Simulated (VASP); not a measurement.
Given:

```cif
data_Hg4Se4
_chemical_formula_sum 'Hg4 Se4'
_space_group_name_H-M_alt 'F-43m'
_space_group_IT_number 216
_space_group_name_Hall 'F -4 2 3'
_cell_length_a 6.14339
_cell_length_b 6.14339
_cell_length_c 6.14339
_cell_angle_alpha 90.000
_cell_angle_beta 90.000
_cell_angle_gamma 90.000
loop_
_atom_site_label
_atom_site_type_symbol
_atom_site_symmetry_multiplicity
_atom_site_Wyckoff_symbol
_atom_site_fract_x
_atom_site_fract_y
_atom_site_fract_z
_atom_site_occupancy
Hg1 Hg 4 a 0.00000 0.00000 0.00000 1
Se1 Se 4 d 0.75000 0.75000 0.75000 1
```
(The calculation used a cell of 2 atoms; values per cell refer to that cell.)

Computed with PBEsol GGA, VASP's PBE PAW potentials (set 64) (plane waves; VASP). Run with 480 eV cut-off, 10×10×10 Γ-centred mesh, first-order Methfessel-Paxton smearing of 0.10 eV, potentials Hg Se.

Each relaxation starts from this cell; other phases were not tried.

Question: The cell is relaxed at 1 GPa. What happens?

Answer: The volume per atom goes from 28.98 to 28.47 Å³ (-1.8 %), and the cell becomes a = 6.107 Å, b = 6.107 Å, c = 6.107 Å, α = 90.00°, β = 90.00°, γ = 90.00°, space group F-43m.

Question: The cell is relaxed at 5 GPa. What happens?

Answer: The volume per atom goes from 28.98 to 26.80 Å³ (-7.5 %), and the cell becomes a = b = c = 5.985 Å, α = β = γ = 90.00°, space group F-43m.

Failed runs are left out, and for metals the shear rows, which the mesh's noise covers.

The compound is HgSe in the zinc blende structure.
